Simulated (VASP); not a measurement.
# NaVF3 (P4/mbm) in VASP: single point with PBEsol+U

Aim: the single point of NaVF3 with PBEsol+U.

All numbers are computed with VASP 6.6.1; they aren't measurements. Logs are shortened: lines on timing, memory, paths and dates and some standing lists are left out, and cuts for length are marked.

## 1. The cell of the first run

It takes space group P4/mbm (No. 127, tetragonal). Conventional cell: a = 5.401 Å, b = 5.401 Å, c = 4.091 Å, α = 90.00°, β = 90.00°, γ = 90.00°. Within 3.1 Å of Na (site symmetry mmm) lie 8 F at 2.36 to 2.70 Å. Within 2.7 Å of V (site symmetry 4/m) lie 6 F at 2.05 Å. F (site symmetry 4/m) has 2 V at 2.05 Å and 4 Na at 2.70 Å and 8 F at 2.89 Å within 2.9 Å. Within 2.7 Å of F (site symmetry m2m) lie 2 V at 2.05 Å and 1 F at 2.35 Å and 2 Na at 2.36 Å.

## 2. Single point, PBEsol+U, collinear spin, ferromagnetic start

INCAR

```
PREC = Accurate
ENCUT = 520
EDIFF = 1E-7
ISMEAR = -1
SIGMA = 0.06
LREAL = False
LASPH = True
NELM = 150
ALGO = Normal
ISIF = 2
LWAVE = False
LCHARG = True
ISPIN = 2
MAGMOM = 0 0 2 2 0 0 0 0 0 0
LORBIT = 11
LMAXMIX = 4
LDAU = True
LDAUTYPE = 2
LDAUL = -1 2 -1
LDAUU = 0 3.04 0
LDAUJ = 0 0 0
LDAUPRINT = 1
GGA = PS
LELF = True
LVHAR = True
NBANDS = 56
```

KPOINTS

```
Automatic mesh
0
Gamma
  5 5 6
```

POSCAR

```
NaVF3
1.0
    3.8190418163      3.8190418163      0.0000000000
   -3.8190418163      3.8190418163      0.0000000000
    0.0000000000      0.0000000000      4.0907475220
Na V F
2 2 6
Direct
    0.0000000000      0.5000000000      0.5000000000
    0.5000000000      0.0000000000      0.5000000000
    0.0000000000      0.0000000000      0.0000000000
    0.5000000000      0.5000000000      0.0000000000
    0.0000000000      0.0000000000      0.5000000000
    0.5000000000      0.5000000000      0.5000000000
    0.3459660090      0.1540339910      0.0000000000
    0.6540339910      0.8459660090      0.0000000000
    0.1540339910      0.6540339910      0.0000000000
    0.8459660090      0.3459660090      0.0000000000
```

Potentials or basis: VASP PAW PBE potentials, release 64 (Na_pv, V_sv, F).

Run with:

```sh
cat potpaw_PBE.64/Na_pv/POTCAR potpaw_PBE.64/V_sv/POTCAR potpaw_PBE.64/F/POTCAR > POTCAR
mpirun -np 1 vasp_std > vasp.out
```

OUTCAR:

```text
PREC = Accurate
   ENCUT = 520
   EDIFF = 1E-7
   ISMEAR = -1
   LREAL = False
   LASPH = True
   NELM = 150
   ISIF = 2
   ISPIN = 2
   LORBIT = 11
   GGA = PS

 ion  position               nearest neighbor table
   1  0.000  0.500  0.500-
   2  0.500  0.000  0.500-
   3  0.000  0.000  0.000-   5 2.05   5 2.05   8 2.05   9 2.05  10 2.05   7 2.05
   4  0.500  0.500  0.000-   6 2.05   6 2.05   8 2.05   9 2.05  10 2.05   7 2.05
   5  0.000  0.000  0.500-   3 2.05   3 2.05
   6  0.500  0.500  0.500-   4 2.05   4 2.05
   7  0.346  0.154  0.000-   3 2.05   4 2.05
   8  0.654  0.846  0.000-   3 2.05   4 2.05
   9  0.154  0.654  0.000-   3 2.05   4 2.05
  10  0.846  0.346  0.000-   3 2.05   4 2.05

  LATTYP: Found a simple tetragonal cell.
 ALAT       =     5.4009407319
 C/A-ratio  =     0.7574138886

  Lattice vectors:

 A1 = (   3.8190418163,   3.8190418163,   0.0000000000)
 A2 = (  -3.8190418163,   3.8190418163,   0.0000000000)
 A3 = (   0.0000000000,   0.0000000000,   4.0907475220)

Analysis of symmetry for initial positions (statically):
=====================================================================
 Subroutine PRICEL returns:
 Original cell was already a primitive cell.

 Routine SETGRP: Setting up the symmetry group for a
 simple tetragonal supercell.

 Subroutine GETGRP returns: Found 16 space group operations
 (whereof  8 operations were pure point group operations)
 out of a pool of 16 trial point group operations.

The static configuration has the point symmetry C_4h.
 The point group associated with its full space group is D_4h.

Analysis of symmetry for dynamics (positions and initial velocities):
=====================================================================
 Subroutine PRICEL returns:
 Original cell was already a primitive cell.

 Routine SETGRP: Setting up the symmetry group for a
 simple tetragonal supercell.

 Subroutine GETGRP returns: Found 16 space group operations
 (whereof  8 operations were pure point group operations)
 out of a pool of 16 trial point group operations.

The dynamic configuration has the point symmetry C_4h.
 The point group associated with its full space group is D_4h.

Analysis of structural, dynamic, and magnetic symmetry:
=====================================================================
 Subroutine PRICEL returns:
 Original cell was already a primitive cell.

 Routine SETGRP: Setting up the symmetry group for a
 simple tetragonal supercell.

 Subroutine GETGRP returns: Found 16 space group operations
 (whereof  8 operations were pure point group operations)
 out of a pool of 16 trial point group operations.

The overall configuration has the point symmetry C_4h.
 The point group associated with its full space group is D_4h.

 Subroutine INISYM returns: Found 16 space group operations
 (whereof  8 operations are pure point group operations),
 and found     1 'primitive' translations

----------------------------------------------------------------------------------------

                                     Primitive cell

  volume of cell :     119.3278

  direct lattice vectors                    reciprocal lattice vectors
     3.819041816  3.819041816  0.000000000     0.130922892  0.130922892  0.000000000
    -3.819041816  3.819041816  0.000000000    -0.130922892  0.130922892  0.000000000
     0.000000000  0.000000000  4.090747522     0.000000000  0.000000000  0.244454099

  length of vectors
     5.400940732  5.400940732  4.090747522     0.185152930  0.185152930  0.244454099
[... 167 lines left out ...]
  o =  0.9106  v =  0.0000  0.0000  0.0000 -1.0000  0.0000  0.0000  0.0000  0.0000  0.0000  0.0000      0.0000  0.0000  0.0000  0.0000  0.0000  0.0000  0.0000  0.0000  0.0000  0.0000
  o =  0.9106  v =  0.0000 -1.0000 -0.0000 -0.0000  0.0000  0.0000  0.0000  0.0000  0.0000  0.0000      0.0000  0.0000  0.0000  0.0000  0.0000  0.0000  0.0000  0.0000  0.0000  0.0000

atom =   4  type =  2  l = 2

 onsite density matrix

spin component  1

  0.5856  0.0000 -0.0000  0.0000 -0.3889
  0.0000  0.9106  0.0000  0.0000  0.0000
 -0.0000  0.0000  0.1062  0.0000  0.0000
  0.0000  0.0000  0.0000  0.9106  0.0000
 -0.3889  0.0000  0.0000  0.0000  0.4363

spin component  2

  0.0502 -0.0000 -0.0000 -0.0000  0.0350
 -0.0000  0.0203 -0.0000  0.0000 -0.0000
 -0.0000 -0.0000  0.0883 -0.0000  0.0000
 -0.0000  0.0000 -0.0000  0.0203  0.0000
  0.0350 -0.0000  0.0000  0.0000  0.0625

 occupancies and eigenvectors

  o =  0.0203  v =  0.0000  0.0000  0.0000  0.0000  0.0000  0.0000  1.0000  0.0000 -0.0000  0.0000      0.0000  0.0000  0.0000  0.0000  0.0000  0.0000  0.0000  0.0000  0.0000  0.0000
  o =  0.0203  v =  0.0000  0.0000  0.0000  0.0000  0.0000 -0.0000 -0.0000  0.0000 -1.0000  0.0000      0.0000  0.0000  0.0000  0.0000  0.0000  0.0000  0.0000  0.0000  0.0000  0.0000
  o =  0.0208  v =  0.0000  0.0000  0.0000  0.0000  0.0000  0.7659 -0.0000  0.0000 -0.0000 -0.6429      0.0000  0.0000  0.0000  0.0000  0.0000  0.0000  0.0000  0.0000  0.0000  0.0000
  o =  0.0883  v =  0.0000  0.0000  0.0000  0.0000  0.0000  0.0000  0.0000 -1.0000 -0.0000  0.0000      0.0000  0.0000  0.0000  0.0000  0.0000  0.0000  0.0000  0.0000  0.0000  0.0000
  o =  0.0919  v =  0.0000  0.0000  0.0000  0.0000  0.0000 -0.6429  0.0000 -0.0000  0.0000 -0.7659      0.0000  0.0000  0.0000  0.0000  0.0000  0.0000  0.0000  0.0000  0.0000  0.0000
  o =  0.1062  v = -0.0000 -0.0000  1.0000  0.0000 -0.0000  0.0000  0.0000  0.0000  0.0000  0.0000      0.0000  0.0000  0.0000  0.0000  0.0000  0.0000  0.0000  0.0000  0.0000  0.0000
  o =  0.1149  v =  0.6370 -0.0000  0.0000 -0.0000  0.7709  0.0000  0.0000  0.0000  0.0000  0.0000      0.0000  0.0000  0.0000  0.0000  0.0000  0.0000  0.0000  0.0000  0.0000  0.0000
  o =  0.9069  v =  0.7709  0.0000 -0.0000 -0.0000 -0.6370  0.0000  0.0000  0.0000  0.0000  0.0000      0.0000  0.0000  0.0000  0.0000  0.0000  0.0000  0.0000  0.0000  0.0000  0.0000
  o =  0.9106  v = -0.0000  0.0000  0.0000 -1.0000  0.0000  0.0000  0.0000  0.0000  0.0000  0.0000      0.0000  0.0000  0.0000  0.0000  0.0000  0.0000  0.0000  0.0000  0.0000  0.0000
  o =  0.9106  v =  0.0000  1.0000  0.0000  0.0000  0.0000  0.0000  0.0000  0.0000  0.0000  0.0000      0.0000  0.0000  0.0000  0.0000  0.0000  0.0000  0.0000  0.0000  0.0000  0.0000

 number of electron      81.9999939 magnetization       5.9999374

 Free energy of the ion-electron system (eV)
  ---------------------------------------------------
  ext. energy  EPLUGINS =         0.00000000
  ---------------------------------------------------
  free energy    TOTEN  =       -56.39645786 eV

  energy without entropy =      -56.39644973  energy(sigma->0) =      -56.39645379

 E-fermi :   5.1368     XC(G=0): -10.1730

 val. band max:        4.5511168356   @ k =   0.0000   0.0000   0.5000
 cond. band min:       5.5515629599   @ k =   0.0000   0.0000   0.0000
 fundamental gap:      1.0004461244
 Fermi energy:         5.1368117815

 spin component 1

 k-point     1 :       0.0000    0.0000    0.0000
  band No.  band energies     occupation
      1     -59.4853      1.00000
      2     -59.4832      1.00000
      3     -33.5800      1.00000
      4     -33.5799      1.00000
      5     -33.5722      1.00000
      6     -33.5695      1.00000
[... 1333 lines left out ...]
     52      10.9292      0.00000
     53      11.0988      0.00000
 Fermi energy:         5.1368117815

 spin component 2

 k-point     1 :       0.0000    0.0000    0.0000
  band No.  band energies     occupation
      1     -56.8479      1.00000
      2     -56.8454      1.00000
      3     -30.9963      1.00000
      4     -30.9963      1.00000
      5     -30.9680      1.00000
      6     -30.9646      1.00000
[... 1333 lines left out ...]
     52      11.5361      0.00000
     53      11.8261      0.00000
 [bands above 53 left out]

------------------------ aborting loop because EDIFF is reached ----------------------------------------

  FORCE on cell =-STRESS in cart. coord.  units (eV):
  Direction    XX          YY          ZZ          XY          YZ          ZX
  --------------------------------------------------------------------------------------
  -------------------------------------------------------------------------------------
  Total        4.7443327      4.7443327      2.7304147      0.0000000      0.0000000      0.0000000
  in kB       63.7007027     63.7007027     36.6604417      0.0000000      0.0000000      0.0000000
  external PRESSURE =      54.6872823 kB  Pullay stress =       0.0000000 kB

 VOLUME and BASIS-vectors are now :
 -----------------------------------------------------------------------------
  energy-cutoff  :      520.00
  volume of cell :      119.33
      direct lattice vectors                 reciprocal lattice vectors
     3.819041816  3.819041816  0.000000000     0.130922892  0.130922892  0.000000000
    -3.819041816  3.819041816  0.000000000    -0.130922892  0.130922892  0.000000000
     0.000000000  0.000000000  4.090747522     0.000000000  0.000000000  0.244454099

 POSITION                                       TOTAL-FORCE (eV/Angst)
 -----------------------------------------------------------------------------------
     -1.90952      1.90952      2.04537        -0.000000     -0.000000      0.000000
      1.90952      1.90952      2.04537         0.000000     -0.000000      0.000000
      0.00000      0.00000      0.00000         0.000000     -0.000000      0.000000
      0.00000      3.81904      0.00000        -0.000000     -0.000000      0.000000
      0.00000      0.00000      2.04537        -0.000000     -0.000000      0.000000
      0.00000      3.81904      2.04537        -0.000000     -0.000000      0.000000
      0.73300      1.90952      0.00000        -0.559489     -0.000000     -0.000000
     -0.73300      5.72856      0.00000         0.559489     -0.000000      0.000000
     -1.90952      3.08605      0.00000         0.000000      0.559489      0.000000
      1.90952      4.55204      0.00000         0.000000     -0.559489      0.000000
 -----------------------------------------------------------------------------------
    total drift:                                0.000000      0.000000      0.000000

  FREE ENERGIE OF THE ION-ELECTRON SYSTEM (eV)
  ---------------------------------------------------
  free  energy   TOTEN  =       -56.3964578590 eV

  energy  without entropy=      -56.3964497286  energy(sigma->0) =      -56.39645379

 total charge

# of ion       s       p       d       tot
------------------------------------------
    1        0.034   5.980   0.000   6.014
    2        0.034   5.980   0.000   6.014
    3        2.148   6.139   3.165  11.452
    4        2.148   6.139   3.165  11.452
    5        1.727   4.380   0.000   6.108
    6        1.727   4.380   0.000   6.108
    7        1.730   4.389   0.000   6.119
    8        1.730   4.389   0.000   6.119
    9        1.730   4.389   0.000   6.119
   10        1.730   4.389   0.000   6.119
--------------------------------------------------
tot         14.740  50.552   6.330  71.622

 magnetization (x)

# of ion       s       p       d       tot
------------------------------------------
    1       -0.000   0.000   0.000  -0.000
    2       -0.000   0.000   0.000  -0.000
    3        0.014   0.014   2.696   2.725
    4        0.014   0.014   2.696   2.725
    5       -0.001   0.017   0.000   0.016
    6       -0.001   0.017   0.000   0.016
    7       -0.001   0.013   0.000   0.013
    8       -0.001   0.013   0.000   0.013
    9       -0.001   0.013   0.000   0.013
   10       -0.001   0.013   0.000   0.013
--------------------------------------------------
tot          0.022   0.117   5.392   5.531
```

Wall time 7.9 min (1 thread of Intel Xeon Platinum 8259CL at 2.50GHz (Skylake/Cascade Lake), shared host); peak memory 0.38 GiB.

What came out:

```
Free energy                                           : -56.3965 eV
Pressure                                              : 5.5 GPa
Largest force                                         : 0.559 eV/Å
Band gap on the k mesh                                : 1.00 eV (least direct gap 1.44 eV)
Net moment                                            : 6.00 μB per cell
Site moments                                          : Na -0.00; V +2.73; F +0.02, +0.01 (each value once) μB
Valence electrons inside the program's atomic spheres : Na 6.01; V 11.45; F 6.11, 6.12 (each value once)
```

Forces on the atoms (eV/Å):
```
Na   0.000  0.000  0.000
Na   0.000  0.000  0.000
V    0.000  0.000  0.000
V    0.000  0.000  0.000
F    0.000  0.000  0.000
F    0.000  0.000  0.000
F   -0.559  0.000  0.000
F    0.559  0.000  0.000
F    0.000  0.559  0.000
F    0.000 -0.559  0.000
```

Eigenvalues of the final occupation matrices:
```csv
site,spin,trace,eigenvalues
site 3 d,1,2.95,0.11 0.11 0.91 0.91 0.91
site 3 d,2,0.24,0.02 0.02 0.02 0.09 0.09
site 4 d,1,2.95,0.11 0.11 0.91 0.91 0.91
site 4 d,2,0.24,0.02 0.02 0.02 0.09 0.09
```

Caveat: the cell stands under pressure; the PAW data sets were made with another functional, which shifts forces and pressure a little. The state reached can hang on the start; a lower one may exist.
